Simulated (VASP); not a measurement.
Computed with PBEsol GGA, VASP's PBE PAW potentials (set 64) (plane waves; VASP).

A VASP calculation is set up with these files.

**POSCAR**
```
HgSe
1.0
  0.0000000000   3.0400000000   3.0400000000
  3.0400000000   0.0000000000   3.0400000000
  3.0400000000   3.0400000000   0.0000000000
Hg Se
1 1
Cartesian
  0.0000000000   0.0000000000   0.0000000000
  1.5200000000   1.5200000000   1.5200000000
```

**INCAR**
```
! general
SYSTEM  = HgSe
PREC    = Accurate
ENCUT   = 400   ! plane-wave cut-off (eV)
LREAL   = .False.   ! projection in real space or not
LASPH   = .True.   ! aspherical one-centre terms

! electronic loop
EDIFF   = 1E-6   ! SCF stop (eV)
NELM    = 100   ! most electronic steps
ALGO    = Normal   ! blocked Davidson
LMAXMIX = 6   ! l cut-off of mixed one-centre charges

! smearing
ISMEAR  = 0
SIGMA   = 0.05   ! width (eV)

! functional
GGA     = PS

! ions
IBRION  = 2   ! conjugate gradients
NSW     = 60   ! most ionic steps
ISIF    = 3   ! ions, shape and volume
EDIFFG  = -0.01

! output
LWAVE   = .False.
LCHARG  = .False.
```

File KPOINTS:
```
Automatic mesh
0
Gamma
7 7 7
0 0 0
```

POTCAR, in this order: Hg Se (PBE.64 set). Program: vasp_std.

### Question
What will the output report for the number of irreducible k-points (NKPTS), number of bands (NBANDS), largest plane-wave count, number of space-group operations, FFT grid (NGX, NGY, NGZ)?

### Answer

```yaml
number of irreducible k-points (NKPTS): 20
number of bands (NBANDS): 13
largest_plane_wave_count: 1032
number_of_space_group_operations: 24
FFT grid (NGX, NGY, NGZ): 28 × 28 × 28
```

The compound is HgSe in the zinc blende structure. This run relaxes it. Symmetry was kept, so distortions that lower it aren't found.
